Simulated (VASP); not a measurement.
# Mg2TeS (CuAu-ordered zincblende type (invented)) (P-4m2) in VASP: single point with HSE06

Aim: the single point of Mg2TeS (CuAu-ordered zincblende type (invented)) with HSE06.

All numbers are computed with VASP 6.6.1; they aren't measurements. Logs are shortened: lines on timing, memory, paths and dates and some standing lists are left out, and cuts for length are marked.

## 1. The cell of the first run

The structure is tetragonal, space group P-4m2 (No. 115). The conventional cell has a = 4.249 Å, b = 4.249 Å, c = 5.897 Å, α = 90.00°, β = 90.00°, γ = 90.00°. S (site symmetry -4m2) has 4 Mg at 2.47 Å within 3.3 Å. Te (site symmetry -4m2) has 4 Mg at 2.71 Å within 3.6 Å. Mg (site symmetry 2mm) has 2 S at 2.47 Å and 2 Te at 2.71 Å within 3.3 Å.

## 2. Single point, HSE06

POSCAR

```
Mg2TeS
1.0
    4.2493709133      0.0000000000      0.0000000000
    0.0000000000      4.2493709133      0.0000000000
    0.0000000000      0.0000000000      5.8973364808
S Te Mg
1 1 2
Direct
    0.0000000000      0.0000000000      0.0000000000
    0.5000000000      0.5000000000      0.5000000000
    0.0000000000      0.5000000000      0.2137019241
    0.5000000000      0.0000000000      0.7862980759
```

INCAR.step1

```
PREC     = Accurate       # precision mode
ENCUT    = 520            # plane-wave cutoff, eV
EDIFF    = 1E-5           # SCF threshold, eV
ISMEAR   = 0              # smearing method
SIGMA    = 0.01           # smearing width, eV
LREAL    = False          # projectors in reciprocal space
LASPH    = True           # aspherical terms in the spheres
NELM     = 80             # most SCF steps
ALGO     = Normal         # electronic algorithm
ISIF     = 2              # what is computed and relaxed
LWAVE    = True           # write WAVECAR
GGA      = PE             # functional
NBANDS   = 16             # bands
LUSENCCL = False
```

INCAR.step2

```
PREC     = Accurate       # precision mode
ENCUT    = 520            # plane-wave cutoff, eV
EDIFF    = 1E-7           # SCF threshold, eV
ISMEAR   = 0              # smearing method
SIGMA    = 0.01           # smearing width, eV
LREAL    = False          # projectors in reciprocal space
LASPH    = True           # aspherical terms in the spheres
NELM     = 80             # most SCF steps
ALGO     = Normal         # electronic algorithm
ISIF     = 2              # what is computed and relaxed
LWAVE    = False          # write WAVECAR
LCHARG   = True           # write CHGCAR
GGA      = PE             # functional
LHFCALC  = True           # exact exchange
HFSCREEN = 0.2079         # screening, 1/A
PRECFOCK = Normal       
LELF     = True           # ELF
LVHAR    = True         
ISTART   = 1            
NBANDS   = 16             # bands
LUSENCCL = False
```

KPOINTS

```
Automatic mesh
0
Gamma
  4 4 4
```

Potentials or basis: VASP PAW PBE potentials, release 64 (S, Te, Mg).

Started as:

```bash
$ cat potpaw_PBE.64/S/POTCAR potpaw_PBE.64/Te/POTCAR potpaw_PBE.64/Mg/POTCAR > POTCAR
$ cp INCAR.step1 INCAR
$ mpirun -np 1 vasp_std > vasp.out
$ cp INCAR.step2 INCAR
$ mpirun -np 1 vasp_std > vasp.out
```

OUTCAR:

```text
PREC = Accurate
   ENCUT = 520
   EDIFF = 1E-7
   ISMEAR = 0
   LREAL = False
   LASPH = True
   NELM = 80
   ISIF = 2
   GGA = PE
   LHFCALC = True
   HFSCREEN = 0.2079
   PRECFOCK = Normal
   ISTART = 1

 ion  position               nearest neighbor table
   1  0.000  0.000  0.000-   3 2.47   4 2.47   3 2.47   4 2.47
   2  0.500  0.500  0.500-   3 2.71   4 2.71   4 2.71   3 2.71
   3  0.000  0.500  0.214-   1 2.47   1 2.47   2 2.71   2 2.71
   4  0.500  0.000  0.786-   1 2.47   1 2.47   2 2.71   2 2.71

  LATTYP: Found a simple tetragonal cell.
 ALAT       =     4.2493709133
 C/A-ratio  =     1.3878140085

  Lattice vectors:

 A1 = (   4.2493709133,   0.0000000000,   0.0000000000)
 A2 = (   0.0000000000,   4.2493709133,   0.0000000000)
 A3 = (   0.0000000000,   0.0000000000,   5.8973364808)

Analysis of symmetry for initial positions (statically):
=====================================================================
 Subroutine PRICEL returns:
 Original cell was already a primitive cell.

 Routine SETGRP: Setting up the symmetry group for a
 simple tetragonal supercell.

 Subroutine GETGRP returns: Found  8 space group operations
 (whereof  8 operations were pure point group operations)
 out of a pool of 16 trial point group operations.

The static configuration has the point symmetry D_2d.

Analysis of symmetry for dynamics (positions and initial velocities):
=====================================================================
 Subroutine PRICEL returns:
 Original cell was already a primitive cell.

 Routine SETGRP: Setting up the symmetry group for a
 simple tetragonal supercell.

 Subroutine GETGRP returns: Found  8 space group operations
 (whereof  8 operations were pure point group operations)
 out of a pool of 16 trial point group operations.

The dynamic configuration has the point symmetry D_2d.

 Subroutine INISYM returns: Found  8 space group operations
 (whereof  8 operations are pure point group operations),
 and found     1 'primitive' translations

----------------------------------------------------------------------------------------

                                     Primitive cell

  volume of cell :     106.4891

  direct lattice vectors                    reciprocal lattice vectors
     4.249370913  0.000000000  0.000000000     0.235328951  0.000000000  0.000000000
     0.000000000  4.249370913  0.000000000     0.000000000  0.235328951  0.000000000
     0.000000000  0.000000000  5.897336481     0.000000000  0.000000000  0.169568076

  length of vectors
     4.249370913  4.249370913  5.897336481     0.235328951  0.235328951  0.169568076

  position of ions in fractional coordinates (direct lattice)
     0.000000000  0.000000000  0.000000000
     0.500000000  0.500000000  0.500000000
     0.000000000  0.500000000  0.213701924
     0.500000000  0.000000000  0.786298076

  ion indices of the primitive-cell ions
   primitive index   ion index
                 1           1
                 2           2
                 3           3
                 4           4

----------------------------------------------------------------------------------------

 KPOINTS: Automatic mesh

Automatic generation of k-mesh.
 Grid dimensions read from file:
 generate k-points for:    4    4    4

 Generating k-lattice:

  Cartesian coordinates                     Fractional coordinates (reciprocal lattice)
     0.058832238  0.000000000  0.000000000     0.250000000  0.000000000  0.000000000
     0.000000000  0.058832238  0.000000000     0.000000000  0.250000000  0.000000000
     0.000000000  0.000000000  0.042392019     0.000000000  0.000000000  0.250000000

  Length of vectors
     0.058832238  0.058832238  0.042392019

  Shift w.r.t. Gamma in fractional coordinates (k-lattice)
     0.000000000  0.000000000  0.000000000

 Subroutine IBZKPT returns following result:
 ===========================================

 Found     18 irreducible k-points:

 Following reciprocal coordinates:
            Coordinates               Weight
  0.000000  0.000000  0.000000      1.000000
  0.250000  0.000000  0.000000      4.000000
  0.500000  0.000000  0.000000      2.000000
  0.250000  0.250000  0.000000      4.000000
  0.500000  0.250000  0.000000      4.000000
  0.500000  0.500000  0.000000      1.000000
[... 10 lines left out ...]
  0.500000  0.250000  0.500000      4.000000
  0.500000  0.500000  0.500000      1.000000
   k-points           NKPTS =     18   k-points in BZ     NKDIM =     64   number of bands    NBANDS=     16
   number of dos      NEDOS =    301   number of ions     NIONS =      4
   total plane-waves  NPLWV =  49152
   dimension x,y,z NGX =    32 NGY =   32 NGZ =   48
   dimension x,y,z NGXF=    64 NGYF=   64 NGZF=   96
   ions per type =               1   1   2
   NGX,Y,Z   is equivalent  to a cutoff of  12.52, 12.52, 13.53 a.u.
   NGXF,Y,Z  is equivalent  to a cutoff of  25.04, 25.04, 27.06 a.u.
 SYSTEM =  unknown system
   PREC   = accura    normal or accurate (medium, high low for compatibility)
   ISTART =      1    job   : 0-new  1-cont  2-samecut
   ICHARG =      0    charge: 1-file 2-atom 10-const
   ISPIN  =      1    spin polarized calculation?
   LNONCOLLINEAR =      F non collinear calculations
   LSORBIT =      F    spin-orbit coupling
   LASPH  =      T    aspherical Exc in radial PAW
   ENCUT  =  520.0 eV  38.22 Ry    6.18 a.u.   7.90  7.90 10.97*2*pi/ulx,y,z
   NELM   =     80;   NELMIN=  2; NELMDL=  0     # of ELM steps
   EDIFF  = 0.1E-06   stopping-criterion for ELM
   LREAL  =      F    real-space projection
   EDIFFG = 0.1E-05   stopping-criterion for IOM
   NSW    =      0    number of steps for IOM
   IBRION =     -1    ionic relax: 0-MD 1-quasi-New 2-CG
   NFREE  =      0    steps in history (QN), initial steepest desc. (CG)
   ISIF   =      2    stress and relaxation
   ISYM   =      3    0-nonsym 1-usesym 2-fastsym
   POTIM  = 0.5000    time-step for ionic-motion
   TEBEG  =    0.0;   TEEND  =   0.0 temperature during run
   PSTRESS=    0.0 pullay stress
   NELECT =      16.0000    total number of electrons
   NUPDOWN=      -1.0000    fix difference up-down
   EMIN   =  10.00;   EMAX   =-10.00  energy-range for DOS
   EFERMI =   0.00;   METHOD = LEGACY
   ISMEAR =     0;   SIGMA  =   0.01  broadening in eV -4-tet -1-fermi 0-gaus
   EFERMI_NEDOS =   21; number of points for ismear=-14 and -15
   IALGO  =     38    algorithm
   IMIX   =      1    mixing-type and parameters
     AMIX     =   0.40;   BMIX     =  1.00
     AMIX_MAG =   1.60;   BMIX_MAG =  1.00
  volume/ion in A,a.u.               =      26.62       179.66
  Fermi-wavevector in a.u.,A,eV,Ry     =   0.870322  1.644669 10.305865  0.757460
  Thomas-Fermi vector in A             =   1.989270
   LORBIT       =      0    0 simple, 1 ext, 2 COOP (PROOUT), +10 PAW based schemes
   GGA     = PE    functional components
   LHFCALC =     T    Hartree Fock is set to
   PRECFOCK=normal    Normal, Fast or Accurate (Low or Medium for compatibility)
   ENCUT4O =  -1.0   cutoff for four orbital integrals eV
   NKREDX  =     1    reduce k-point grid by
   NKREDY  =     1    reduce k-point grid by
   NKREDZ  =     1    reduce k-point grid by
   AEXX    =    0.2500 exact exchange contribution
   HFSCREEN=    0.2079 screening length (either q_TF or 0.3 A-1)
   HFSCREENC=   0.2079 screening length for correlation (either q_TF or 0.3 A-1)
   ENCUTFOCK=  -1.0 apply spherical cutoff to Coloumb kernel
   IVDW    =     0    specifies the selected vdW correction
   LEPSILON=     F    determine dielectric tensor
   LRPA    =     F    only Hartree local field effects (RPA)
 non-spin polarized calculation
 Gauss-broadening in eV      SIGMA  =   0.01
  energy-cutoff  :      520.00
  volume of cell :      106.49
 maximum number of plane-waves:      2888
 NGX is ok and might be reduce to    32
  NGX = 24; NGY = 24; NGZ = 36

 number of electron      16.0000002 magnetization

 Free energy of the ion-electron system (eV)
  ---------------------------------------------------
  ext. energy  EPLUGINS =         0.00000000
  ---------------------------------------------------
  free energy    TOTEN  =       -17.15389584 eV

  energy without entropy =      -17.15389584  energy(sigma->0) =      -17.15389584

 E-fermi :   1.9496     XC(G=0):  -6.9613

 val. band max:        1.8786406455   @ k =   0.5000   0.0000   0.5000
 cond. band min:       4.4275702595   @ k =   0.0000   0.0000   0.0000
 fundamental gap:      2.5489296140
 Fermi energy:         1.9495849761

 k-point     1 :       0.0000    0.0000    0.0000
  band No.  band energies     occupation
      1     -11.3891      2.00000
      2      -8.9306      2.00000
      3      -2.0186      2.00000
      4      -0.5730      2.00000
      5      -0.5730      2.00000
      6       1.2723      2.00000
[... 8 lines left out ...]
     15      11.9323      0.00000
     16      12.4261      0.00000

 k-point     2 :       0.2500    0.0000    0.0000
  band No.  band energies     occupation
      1     -11.2592      2.00000
      2      -8.8307      2.00000
      3      -1.7310      2.00000
      4      -1.2771      2.00000
      5      -0.4160      2.00000
      6       0.1378      2.00000
[... 8 lines left out ...]
     15      10.4856      0.00000
     16      11.6418      0.00000

 k-point     3 :       0.5000    0.0000    0.0000
  band No.  band energies     occupation
      1     -11.1177      2.00000
      2      -8.7307      2.00000
      3      -1.9453      2.00000
      4      -1.2221      2.00000
      5      -0.6095      2.00000
      6      -0.2381      2.00000
[... 8 lines left out ...]
     15      10.1988      0.00000
     16      10.3277      0.00000

 k-point     4 :       0.2500    0.2500    0.0000
  band No.  band energies     occupation
      1     -11.1474      2.00000
      2      -8.6925      2.00000
      3      -1.6698      2.00000
      4      -1.2313      2.00000
      5      -1.0555      2.00000
      6       0.1475      2.00000
[... 8 lines left out ...]
     15      10.5857      0.00000
     16      10.8453      0.00000
[... 210 lines left out ...]
 k-point    16 :       0.2500    0.2500    0.5000
  band No.  band energies     occupation
      1     -11.1184      2.00000
      2      -8.7154      2.00000
      3      -1.9535      2.00000
      4      -1.4258      2.00000
      5      -1.0455      2.00000
      6       0.1773      2.00000
[... 8 lines left out ...]
     15      10.2097      0.00000
     16      10.3178      0.00000

 k-point    17 :       0.5000    0.2500    0.5000
  band No.  band energies     occupation
      1     -11.0190      2.00000
      2      -8.5035      2.00000
      3      -2.3543      2.00000
      4      -1.7755      2.00000
      5      -1.0206      2.00000
      6       0.3837      2.00000
[... 8 lines left out ...]
     15      10.6911      0.00000
     16      11.1297      0.00000

 k-point    18 :       0.5000    0.5000    0.5000
  band No.  band energies     occupation
      1     -10.9277      2.00000
      2      -8.3049      2.00000
      3      -1.8518      2.00000
      4      -1.8518      2.00000
      5      -0.6162      2.00000
      6      -0.6162      2.00000
[... 8 lines left out ...]
     15      10.1767      0.00000
     16      10.1767      0.00000

------------------------ aborting loop because EDIFF is reached ----------------------------------------

  FORCE on cell =-STRESS in cart. coord.  units (eV):
  Direction    XX          YY          ZZ          XY          YZ          ZX
  --------------------------------------------------------------------------------------
  -------------------------------------------------------------------------------------
  Total        1.3236558      1.3236558      1.2172656      0.0000000      0.0000000      0.0000000
  in kB       19.9150069     19.9150069     18.3143172      0.0000000      0.0000000      0.0000000
  external PRESSURE =      19.3814437 kB  Pullay stress =       0.0000000 kB

 VOLUME and BASIS-vectors are now :
 -----------------------------------------------------------------------------
  energy-cutoff  :      520.00
  volume of cell :      106.49
      direct lattice vectors                 reciprocal lattice vectors
     4.249370913  0.000000000  0.000000000     0.235328951  0.000000000  0.000000000
     0.000000000  4.249370913  0.000000000     0.000000000  0.235328951  0.000000000
     0.000000000  0.000000000  5.897336481     0.000000000  0.000000000  0.169568076

 POSITION                                       TOTAL-FORCE (eV/Angst)
 -----------------------------------------------------------------------------------
      0.00000      0.00000      0.00000        -0.000000      0.000000      0.000000
      2.12469      2.12469      2.94867        -0.000000     -0.000000      0.000000
      0.00000      2.12469      1.26027         0.000000     -0.000000     -0.004691
      2.12469      0.00000      4.63706         0.000000     -0.000000      0.004691
 -----------------------------------------------------------------------------------
    total drift:                                0.000000     -0.000000     -0.000001

  FREE ENERGIE OF THE ION-ELECTRON SYSTEM (eV)
  ---------------------------------------------------
  free  energy   TOTEN  =       -17.1538958380 eV

  energy  without entropy=      -17.1538958380  energy(sigma->0) =      -17.15389584
```

Wall time 13 min (1 × NVIDIA H100 80GB with 1 thread of AMD EPYC 7R13 (Zen 3), shared host); peak memory 1.2 GiB.

Results:

```yaml
Free_energy: -17.1539 eV
Pressure: 1.9 GPa
Largest_force: 0.005 eV/Å
Band_gap_on_the_k_mesh: 2.55 eV (least direct gap 2.64 eV)
```

Forces on the atoms (eV/Å):
```
S    0.000  0.000  0.000
Te   0.000  0.000  0.000
Mg   0.000  0.000 -0.005
Mg   0.000  0.000  0.005
```

Stress tensor (GPa, compression positive):
```
1.99 0.00 0.00
0.00 1.99 0.00
0.00 0.00 1.83
```

Levels at points of the mesh, in eV from the valence-band top:
```
           k point  band 4  band 5  band 6  band 7  band 8  band 9  band 10  band 11  band 12  band 13
(0.00, 0.00, 0.00)   -2.45   -2.45   -0.61   -0.09   -0.09    2.55     4.29     4.76     7.19     7.19
(0.50, 0.00, 0.00)   -3.10   -2.49   -2.12   -1.98   -0.06    5.33     5.38     6.36     6.82     7.76
(0.50, 0.50, 0.00)   -4.12   -2.27   -1.75   -1.75   -1.43    3.04     3.88     4.89     4.89     9.97
(0.00, 0.00, 0.50)   -2.65   -2.31   -2.31   -0.39   -0.39    4.53     5.48     5.56     5.84     7.86
(0.50, 0.00, 0.50)   -4.00   -2.10   -1.09   -0.90    0.00    3.92     5.13     6.51     7.05     7.12
(0.50, 0.50, 0.50)   -3.73   -2.49   -2.49   -2.47   -2.00    5.42     5.44     6.90     6.90     7.92
```

Caveat: the PAW data sets were made with another functional, which shifts forces and pressure a little; spin-orbit coupling is left out, which moves the levels of the heavy elements. A k mesh can miss the band edges.
